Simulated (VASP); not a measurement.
# Settings for CH₃Cl: molecular dynamics at constant energy

CH₃Cl, molecule in box, 5 atoms in the cell. PBE, molecular dynamics; PAW potentials C, Cl, H (PBE set). VASP 6.6.1.

Wanted: spread of the conserved energy within 0.5 meV/atom.

Ensemble: NVE; Starting temperature (K): 1000; Hydrogen mass (amu): natural.

POSCAR:
```
H3CCl
1.0
   12.0000000000      0.0000000000      0.0000000000
    0.0000000000     11.0000000000      0.0000000000
    0.0000000000      0.0000000000     11.0000000000
C Cl H
1 1 3
Direct
    0.4664500000      0.4889863600      0.5020909100
    0.5989750000      0.4616409100      0.4362909100
    0.4527916700      0.4230409100      0.5742181800
    0.4031916700      0.4792500000      0.4319636400
    0.4653750000      0.5807772700      0.5388000000
```

## Time step (fs)

| Time step (fs) | Spread of the conserved energy (meV/atom) | Time (s) |
|---|---|---|
| 3 | 86033.00 | 56 |
| 2 | 12.81 | 70 |
| 1.5 | 5.46 | 78 |
| 1 | 2.27 | 92 |
| 0.75 | 1.24 | 98 |
| 0.5 | 0.54 | 138 |
| 0.25 (reference) | 0.14 | 211 |

## Question

The rows run from the loosest to the tightest. For each series: choose the loosest value from which every tighter one stays within the tolerance.

## Answer

- Time step (fs): 0.25, the tightest run, since the next looser one is off by more than the tolerance (convergence isn't shown beyond it)

The chosen settings are those of the reference run.

## The input

INCAR:
```
SYSTEM = H3CCl
ALGO = Normal
ANDERSEN_PROB = 0.0
EDIFF = 1E-6
ENCUT = 400
GGA = PE
IBRION = 0
ISIF = 0
ISMEAR = 0
ISYM = 0
LASPH = .TRUE.
LCHARG = .FALSE.
LREAL = Auto
LWAVE = .FALSE.
MDALGO = 1
NCORE = 4
NELM = 60
NELMIN = 4
NSW = 160
POTIM = 0.25
PREC = Normal
RANDOM_SEED = 875689 0 0
SIGMA = 0.05
TEBEG = 1000
```

KPOINTS:
```
k-points
0
Gamma
  1 1 1
```

Commands:
```
cat potpaw_PBE.64/C/POTCAR potpaw_PBE.64/Cl/POTCAR potpaw_PBE.64/H/POTCAR > POTCAR
mpirun -np 4 vasp_gam > vasp.out
```

Limits: 40 fs of 5 atoms are too short for converged averages; so short a run can't show a slow drift of the energy.

The chosen input took VASP 6.6.1 211 s on 4 cores (Intel Xeon 6975P-C (Granite Rapids)), a shared host.

## An input that fails: time step far too long

It runs to its end, but against the unchanged starting input it is off by 5.12e5 meV/atom in the spread of the conserved energy.

Changes against the starting input:
```
- NSW = 80
- POTIM = 0.5
+ NSW = 20
+ POTIM = 5
```
